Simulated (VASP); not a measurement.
```
CELL_PARAMETERS angstrom
      4.20901     0.00000     0.00000
      0.00000     4.20901     0.00000
      0.00000     0.00000     4.20901
ATOMIC_POSITIONS crystal
  Cs 0.00000 0.00000 0.00000
  Cl 0.50000 0.50000 0.50000
```

Calculation: PBE GGA, VASP's PBE PAW potentials (set 64) (plane waves; VASP). Run with 480 eV cut-off, 6×6×6 Γ-centred mesh, Gaussian smearing of 0.050 eV, potentials Cs_sv Cl.

Unless said otherwise, spin-orbit coupling is left out, though it shifts the bands of the heavy elements here.

Each row applies one change to this cell, which was relaxed at other settings and keeps the small stress of the first row; at a fixed cut-off the stress holds a Pulay part, so it need not integrate to ΔE exactly. Stress is in GPa, positive when the cell is compressed; gaps are those on the k-mesh, and 0.00 means metallic.

```
change                                 ΔE (meV/atom)    σxx    σyy    σzz  largest shear component, with its sign (GPa)  largest force (eV/Å)  gap (eV)
-------------------------------------  -------------  -----  -----  -----  --------------------------------------------  --------------------  --------
none                                             0.0  -0.03  -0.03  -0.03                                          0.00                 0.000      4.99
atom 1 (Cs) moved by -0.200 Å along z            5.8   0.15   0.15   0.11                                          0.00                 0.117      5.00
isotropic strain of +3.0 %                      11.6  -1.05  -1.05  -1.05                                          0.00                 0.000      4.63
atom 2 (Cl) moved by -0.025 Å along x            0.1  -0.02  -0.02  -0.02                                          0.00                 0.014      4.99
atom 2 (Cl) moved by 0.150 Å along z             3.2   0.08   0.08   0.05                                          0.00                 0.087      4.99
isotropic strain of +1.0 %                       1.3  -0.42  -0.42  -0.42                                          0.00                 0.000      4.87
shear strain γ_yz = +4.0 %                       0.9   0.02   0.01   0.01                                         -0.20                 0.000      4.98
atom 2 (Cl) moved by -0.075 Å along z            0.8   0.00   0.00  -0.01                                          0.00                 0.043      4.99
```

Failed runs are left out, and for metals the shear rows, which the mesh's noise covers.

The compound is CsCl in the CsCl type structure.
